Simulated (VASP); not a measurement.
A convergence study with VASP on AuAl$_{2}$ (fluorite): one setting is varied, all else stays as given below, so the limit is that of these other settings. The cell's lengths are 1 % over those of the tabulated start and one atom is moved, so it is off equilibrium.

```yaml
crystal:
  lattice:
    - [0.00000, 3.03000, 3.03000]
    - [3.03000, 0.00000, 3.03000]
    - [3.03000, 3.03000, 0.00000]
  atoms:
    - { symbol: Al, position: [0.25000, 0.25000, 0.25000] }
    - { symbol: Al, position: [0.75000, 0.75000, 0.75000] }
    - { symbol: Au, position: [0.99000, 0.01000, 0.01000] }
```

Method: PBE GGA, VASP's PBE PAW potentials (set 64) (plane waves; VASP 6.6.1). The tightest run used: 1000 eV cut-off, 10×10×10 Γ-centred mesh, first-order Methfessel-Paxton smearing of 0.10 eV, potentials Al Au.

Task: The settings run are ENCUT = 150; ENCUT = 200; ENCUT = 250; ENCUT = 300; ENCUT = 350; ENCUT = 400; ENCUT = 450; ENCUT = 500; ENCUT = 550; ENCUT = 600; ENCUT = 650; ENCUT = 700; ENCUT = 750; ENCUT = 800; ENCUT = 850; ENCUT = 1000. From which on does the stress (every component) stay within 0.1 GPa of the tightest run?

Result: From ENCUT = 400 on: it is off by 0.03 there and by no more than 0.1 in any finer run, while ENCUT = 350 is off by 0.21.
| setting | E (eV/atom) | pressure (GPa) | largest force (eV/Å) | plane waves | difference judged (GPa) |
|---|---|---|---|---|---|
| ENCUT = 150 | -3.7640 | -68.71 | 0.476 | 259 | 68.79 |
| ENCUT = 200 | -3.9649 | -8.24 | 0.431 | 368 | 8.31 |
| ENCUT = 250 | -4.0050 | -0.09 | 0.450 | 531 | 0.16 |
| ENCUT = 300 | -4.0058 | -0.15 | 0.451 | 666 | 0.22 |
| ENCUT = 350 | -4.0036 | -0.14 | 0.450 | 869 | 0.21 |
| ENCUT = 400 | -4.0037 | 0.04 | 0.449 | 1031 | 0.03 |
| ENCUT = 450 | -4.0039 | 0.07 | 0.449 | 1243 | 0.00 |
| ENCUT = 500 | -4.0038 | 0.03 | 0.449 | 1428 | 0.03 |
| ENCUT = 550 | -4.0037 | 0.04 | 0.448 | 1660 | 0.03 |
| ENCUT = 600 | -4.0037 | 0.07 | 0.448 | 1875 | 0.00 |
| ENCUT = 650 | -4.0038 | 0.07 | 0.448 | 2120 | 0.00 |
| ENCUT = 700 | -4.0038 | 0.07 | 0.448 | 2362 | 0.00 |
| ENCUT = 750 | -4.0038 | 0.06 | 0.448 | 2637 | 0.00 |
| ENCUT = 800 | -4.0038 | 0.06 | 0.448 | 2884 | 0.00 |
| ENCUT = 850 | -4.0038 | 0.06 | 0.448 | 3150 | 0.00 |
| ENCUT = 1000 | -4.0038 | 0.07 | 0.448 | 4015 | 0.00 |

Left out are rungs that failed or repeat a setting and relaxations that didn't move; long series are thinned to 24 rows.

The compound is AuAl2 in the fluorite structure. The cell was not relaxed at this level, it is distorted from the ideal structure. The electron count is odd and the run is not spin-polarised, which forces a metal.
